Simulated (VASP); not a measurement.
These are PBE GGA with D3 dispersion (Becke-Johnson damping), VASP's PBE PAW potentials (set 64) (plane waves; VASP) values and carry that method's errors.

The input files of a VASP run:

### KPOINTS
```
k-points along high-symmetry lines
15
Line-mode
Reciprocal
  0.000000   0.000000   0.000000 ! GAMMA
  0.500000   0.000000   0.500000 ! X

  0.500000   0.000000   0.500000 ! X
  0.625000   0.250000   0.625000 ! U

  0.375000   0.375000   0.750000 ! K
  0.000000   0.000000   0.000000 ! GAMMA

  0.000000   0.000000   0.000000 ! GAMMA
  0.500000   0.500000   0.500000 ! L

  0.500000   0.500000   0.500000 ! L
  0.500000   0.250000   0.750000 ! W

  0.500000   0.250000   0.750000 ! W
  0.500000   0.000000   0.500000 ! X
```

INCAR:
```
SYSTEM = CoSi2
PREC = Accurate
ENCUT = 520
EDIFF = 1E-7
NELM = 100
ALGO = Normal
LREAL = .FALSE.
LASPH = .TRUE.
ISMEAR = 0
SIGMA = 0.05
GGA = PE
IVDW = 12
LMAXMIX = 4
LWAVE = .FALSE.
LCHARG = .FALSE.
LORBIT = 11
ICHARG = 11
```

**POSCAR**
```
CoSi2
1
    0.0000000000     2.6509267728     2.6509267728
    2.6509267728     0.0000000000     2.6509267728
    2.6509267728     2.6509267728     0.0000000000
Co Si
1 2
Direct
  0.0000000000   0.0000000000   0.0000000000
  0.2500000000   0.2500000000   0.2500000000
  0.7500000000   0.7500000000   0.7500000000
```

POTCAR, in this order: Co Si (PBE.64 set). Program: vasp_std. Read from the step before: CHGCAR.

The run wrote:

OSZICAR:
```
       N       E                     dE             d eps       ncg     rms          rms(c)
DAV:   1     0.700882328891E+02    0.70088E+02   -0.71597E+03  2160   0.137E+03
DAV:   2    -0.150964050002E+02   -0.85185E+02   -0.80204E+02  2204   0.256E+02
DAV:   3    -0.187665780749E+02   -0.36702E+01   -0.35982E+01  2784   0.616E+01
DAV:   4    -0.188486779095E+02   -0.82100E-01   -0.81318E-01  2760   0.821E+00
DAV:   5    -0.188509863964E+02   -0.23085E-02   -0.23059E-02  2832   0.142E+00
DAV:   6    -0.188510898708E+02   -0.10347E-03   -0.10347E-03  3176   0.259E-01
DAV:   7    -0.188510913302E+02   -0.14594E-05   -0.14592E-05  2856   0.264E-02
DAV:   8    -0.188510914006E+02   -0.70361E-07   -0.69475E-07  2268   0.396E-03
   1 F= -.20219843E+02 E0= -.20218379E+02  d E =-.292642E-02
```

OUTCAR:
```
 val. band max:       11.5909122614   @ k =   0.0357   0.0357   0.0357

 cond. band min:      11.5925933093   @ k =   0.1429   0.0000   0.1429



 k-point     1 :       0.0000    0.0000    0.0000
  band No.  band energies     occupation
      1      -2.8538      2.00000
      2       6.2920      2.00000
      3       6.2920      2.00000
      4       6.2920      2.00000
      5       8.4974      2.00000
      6       8.4974      2.00000
      7      11.5719      1.42828
      8      13.9663      0.00000
      9      13.9663      0.00000
     10      13.9927      0.00000
     11      14.0387      0.00000
     12      14.0387      0.00000

 k-point     2 :       0.0357    0.0000    0.0357
  band No.  band energies     occupation
      1      -2.8273      2.00000
      2       6.2457      2.00000
      3       6.2932      2.00000
      4       6.2932      2.00000
      5       8.4729      2.00000
      6       8.5045      2.00000
      7      11.5995      0.82943
      8      13.3428      0.00000
      9      13.3428      0.00000
     10      13.8778      0.00000
     11      14.0993      0.00000
     12      14.7007      0.00000

 k-point     3 :       0.0714    0.0000    0.0714
  band No.  band energies     occupation
      1      -2.7480      2.00000
      2       6.1147      2.00000
      3       6.2972      2.00000
      4       6.2972      2.00000
      5       8.3983      2.00000
      6       8.5256      2.00000
      7      11.6722      0.02305
      8      12.7225      0.00000
      9      12.7225      0.00000
     10      13.5975      0.00000
     11      14.2833      0.00000
     12      15.3960      0.00000

 k-point     4 :       0.1071    0.0000    0.1071
  band No.  band energies     occupation
      1      -2.6161      2.00000
      2       5.9183      2.00000
      3       6.3049      2.00000
      4       6.3049      2.00000
      5       8.2702      2.00000
      6       8.5597      2.00000
      7      11.7671      0.00000
...
```

The density is held fixed in this step, so its total energy and stress have no physical meaning. The occupations come from filling the k-points of the path alone, not a uniform mesh, so they don't give the true Fermi level. The printed valence and conduction band edges only split the levels at that filling and are no band gap.

The compound is CoSi2 in the fluorite structure. It was relaxed first. The run is not spin-polarised, so no magnetic state was tried. The electron count is odd and the run is not spin-polarised, which forces a metal.
